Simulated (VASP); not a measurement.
# Hf₈CO: convergence, adsorption on a surface

Hf₈CO, slab, 10 atoms in the cell. PBE; PAW potentials Hf_pv, C, O (PBE set). VASP 6.6.1.

Wanted: adsorption energy within 0.03 eV per adsorbate; forces on adsorbate within 0.05 eV/Å.

Crystal: Hf, P6_3/mmc; Face: (1 0 0); Dipole correction: yes; Starting cell: bulk cell relaxed first with the same functional.

Adsorption energy: slab with the adsorbate less the clean slab less (a CO molecule); negative if the adsorbate binds.

The series start from vacuum (Å): 12; Cutoff ENCUT (eV): 525; k spacing (1/Å): 0.3; Smearing SIGMA (eV): 0.1; vacuum around the gas molecule (Å): 10; correction: LDIPOL; PREC: Accurate; ALGO: Normal; SCF threshold EDIFF (eV): 1e-6; atomic planes: 6. Each series keeps the choices made before it, and each single choice may use up half of a tolerance. Times cover all steps of a run.

## Vacuum (Å)

| Vacuum (Å) | Adsorption energy (eV per adsorbate) | Forces on adsorbate, largest deviation (eV/Å) |
|---|---|---|
| 6 | -1.191 | 0.069 |
| 8 | -1.256 | 0.015 |
| 10 | -1.259 | 0.011 |
| 12 | -1.260 | 0.003 |
| 16 (reference) | -1.260 | 0.000 |

Chosen: 8, the loosest value from which every tighter one stays within half of the tolerance.

## Cutoff ENCUT (eV)

| Cutoff ENCUT (eV) | Adsorption energy (eV per adsorbate) | Forces on adsorbate, largest deviation (eV/Å) |
|---|---|---|
| 320 | -1.241 | 0.054 |
| 400 | -1.254 | 0.061 |
| 460 | -1.254 | 0.055 |
| 525 | -1.256 | 0.038 |
| 600 | -1.254 | 0.015 |
| 725 (reference) | -1.255 | 0.000 |

Chosen: 600.

## k spacing (1/Å)

| k spacing (1/Å) | Adsorption energy (eV per adsorbate) | Forces on adsorbate, largest deviation (eV/Å) | Time (s) |
|---|---|---|---|
| 0.7 | -1.384 | 0.185 | 169 |
| 0.5 | -1.317 | 0.083 | 248 |
| 0.4 | -1.187 | 0.042 | 292 |
| 0.3 | -1.254 | 0.029 | 277 |
| 0.22 | -1.257 | 0.010 | 385 |
| 0.16 (reference) | -1.264 | 0.000 | 608 |

Chosen: 0.22.

## Smearing SIGMA (eV)

| Smearing SIGMA (eV) | Adsorption energy (eV per adsorbate) | Forces on adsorbate, largest deviation (eV/Å) | Time (s) |
|---|---|---|---|
| 0.4 | -1.261 | 0.021 | 380 |
| 0.3 | -1.259 | 0.013 | 344 |
| 0.2 | -1.257 | 0.007 | 365 |
| 0.1 | -1.257 | 0.007 | 385 |
| 0.05 (reference) | -1.259 | 0.000 | 365 |

Chosen: 0.4.

These runs use the 9 × 6 × 1 mesh, and narrower widths need denser meshes.

## Vacuum around the gas molecule (Å)

| Vacuum around the gas molecule (Å) | Adsorption energy (eV per adsorbate) | Forces on adsorbate, largest deviation (eV/Å) | Time (s) |
|---|---|---|---|
| 5 | -1.248 | 0.000 | 267 |
| 7 | -1.261 | 0.000 | 297 |
| 10 | -1.261 | 0.000 | 380 |
| 13 (reference) | -1.261 | 0.000 | 487 |

Chosen: 5.

## Correction

| Correction | Adsorption energy (eV per adsorbate) | Forces on adsorbate, largest deviation (eV/Å) | Time (s) |
|---|---|---|---|
| LDIPOL | -1.248 | 0.000 | 267 |
| IDIPOL 3 alone (energy only) | -1.213 | 0.238 | 355 |

Chosen: LDIPOL; no other choice that stays within half of the tolerance saves 30 % of the time.

## PREC

| PREC | Adsorption energy (eV per adsorbate) | Forces on adsorbate, largest deviation (eV/Å) | Time (s) |
|---|---|---|---|
| Accurate | -1.248 | 0.000 | 267 |
| Normal | -1.248 | 0.004 | 140 |

Chosen: Normal, the fastest of those that stay within half of the tolerance.

## ALGO

| ALGO | Adsorption energy (eV per adsorbate) | Forces on adsorbate, largest deviation (eV/Å) | Time (s) |
|---|---|---|---|
| Normal | -1.248 | 0.000 | 140 |
| Fast | -1.248 | 0.001 | 246 |

Chosen: Normal.

## SCF threshold EDIFF (eV)

| SCF threshold EDIFF (eV) | Adsorption energy (eV per adsorbate) | Forces on adsorbate, largest deviation (eV/Å) | Time (s) |
|---|---|---|---|
| 0.0001 | -1.248 | 0.006 | 116 |
| 1e-5 | -1.248 | 0.000 | 133 |
| 1e-6 (reference) | -1.248 | 0.000 | 140 |

Chosen: 0.0001.

## Atomic planes

| Atomic planes | Adsorption energy (eV per adsorbate) | Forces on adsorbate, largest deviation (eV/Å) | Time (s) |
|---|---|---|---|
| 4 | -1.327 | 0.098 | 69 |
| 6 | -1.248 | 0.020 | 116 |
| 8 (reference) | -1.264 | 0.000 | 223 |

Chosen: 8; the next looser run is off by more than half of the tolerance, so convergence isn't shown beyond this value.

## All choices together

| Input | Adsorption energy (eV per adsorbate) | Forces on adsorbate, largest deviation (eV/Å) | Time (s) |
|---|---|---|---|
| program defaults, no dipole correction of the potential, coarse mesh (naive) | -1.362 | 0.345 | 36 |
| chosen settings | -1.281 | 0.011 | 212 |
| reference settings throughout | -1.307 | 0.000 | 2551 |

The chosen settings stay within the tolerance of the reference run, but the reference itself isn't shown to be converged in: atomic planes.

Values of the reference run: Forces on adsorbate: 0, 0, -0.8525, 0, 0, -0.1983 eV/Å.

The joint check then changed Smearing SIGMA (eV) from 0.4 to 0.3; vacuum around the gas molecule (Å) from 5 to 7, and the input below holds these values.

## The input

INCAR.step1:
```
SYSTEM = Hf8CO
PREC     = Normal         ! precision mode
ENCUT    = 600            ! plane-wave cutoff, eV
EDIFF    = 1E-4           ! SCF threshold, eV
ISMEAR   = 0              ! smearing method
SIGMA    = 0.01           ! smearing width, eV
LREAL    = .False.        ! projectors in reciprocal space
LASPH    = .True.         ! aspherical terms in the spheres
ALGO     = Normal         ! electronic algorithm
NELM     = 120            ! most SCF steps
LWAVE    = .False.        ! write WAVECAR
LCHARG   = .False.        ! write CHGCAR
GGA      = PE             ! functional
IBRION   = 2              ! ionic algorithm
NSW      = 40             ! ionic steps
EDIFFG   = -0.01          ! ionic threshold
ISYM     = 0             
```

INCAR.step2:
```
SYSTEM = Hf8CO
PREC     = Normal         ! precision mode
ENCUT    = 600            ! plane-wave cutoff, eV
EDIFF    = 1E-4           ! SCF threshold, eV
ISMEAR   = 1              ! smearing method
SIGMA    = 0.3            ! smearing width, eV
LREAL    = Auto         
LASPH    = .True.         ! aspherical terms in the spheres
ALGO     = Normal         ! electronic algorithm
NELM     = 120            ! most SCF steps
LWAVE    = .False.        ! write WAVECAR
LCHARG   = .False.        ! write CHGCAR
GGA      = PE             ! functional
KPAR     = 4            
LVHAR    = .True.       
LVACPOTAV= .True.       
LDIPOL   = .True.       
IDIPOL   = 3            
DIPOL    = 0.5 0.5 0.5  
AMIN     = 0.01          
```

KPOINTS.step1:
```
Automatic mesh
0
Gamma
  1 1 1
  0 0 0
```

KPOINTS.step2:
```
Automatic mesh
0
Gamma
  9 6 1
  0 0 0
```

POSCAR.step1:
```
CO
1.0
    8.1400000000      0.0000000000      0.0000000000
    0.0000000000      8.4400000000      0.0000000000
    0.0000000000      0.0000000000      8.7400000000
C O
1 1
Direct
    0.5000000000      0.5000000000      0.4347826087
    0.5000000000      0.5000000000      0.5652173913
```

POSCAR.step2:
```
Hf
1.0
    3.2015058454      0.0000000000      0.0000000000
    0.0000000000      5.0512815488      0.0000000000
    0.0000000000      0.0000000000     17.2419513270
Hf
8
Direct
    0.0000000050      0.7500000000      0.2855938435
    0.4999999950      0.2500000000      0.2319923032
    0.5000000050      0.7500000000      0.4463984613
    0.9999999950      0.2500000000      0.3927969210
    0.0000000050      0.7500000000      0.6072030790
    0.4999999950      0.2500000000      0.5536015387
    0.5000000050      0.7500000000      0.7680076968
    0.9999999950      0.2500000000      0.7144061565
```

POSCAR.step3:
```
Hf8CO
1.0
    3.2015058454      0.0000000000      0.0000000000
    0.0000000000      5.0512815488      0.0000000000
    0.0000000000      0.0000000000     20.4439585529
Hf C O
8 1 1
Direct
    0.0000000050      0.7500000000      0.2408630959
    0.4999999950      0.2500000000      0.1956568240
    0.5000000050      0.7500000000      0.3764819089
    0.9999999950      0.2500000000      0.3312756370
    0.0000000050      0.7500000000      0.5121007219
    0.4999999950      0.2500000000      0.4668944500
    0.5000000050      0.7500000000      0.6477195350
    0.9999999950      0.2500000000      0.6025132631
    0.0000000050      0.7500000000      0.7471135551
    0.0000000050      0.7500000000      0.8043431760
```

Commands (each step's output is kept before the next begins):
```
cat potpaw_PBE.64/C/POTCAR potpaw_PBE.64/O/POTCAR > POTCAR
cp INCAR.step1 INCAR
cp KPOINTS.step1 KPOINTS
cp POSCAR.step1 POSCAR
mpirun -np 4 vasp_gam > vasp.out
cat potpaw_PBE.64/Hf_pv/POTCAR > POTCAR
rm WAVECAR CHG
cp INCAR.step2 INCAR
cp KPOINTS.step2 KPOINTS
cp POSCAR.step2 POSCAR
mpirun -np 4 vasp_std > vasp.out
cat potpaw_PBE.64/Hf_pv/POTCAR potpaw_PBE.64/C/POTCAR potpaw_PBE.64/O/POTCAR > POTCAR
rm WAVECAR CHG
cp POSCAR.step3 POSCAR
mpirun -np 4 vasp_std > vasp.out
```

Limits: CO on the (100) face, one per 1×1 surface cell, energies counted from the clean slab and a CO molecule, negative if the adsorbate binds; the slab and the adsorbate keep their starting positions, so the energy isn't that of the relaxed adsorbate, and a positive one only means uphill from that reference; the program found no field-free region, so the vacuum level is rough.

The chosen input took VASP 6.6.1 212 s on 4 cores (Intel Xeon Platinum 8488C (Sapphire Rapids)), a shared host.

## An input that fails: one k point in the plane

It runs to its end, but against the unchanged starting input it is off by 1.510 eV per adsorbate in the adsorption energy, 3.403 eV/Å in the forces on adsorbate.

k mesh: 7 × 5 × 1 becomes 1 × 1 × 1.

Changes against the starting input:
```
(steps 2 and 3)
- KPAR = 4
```
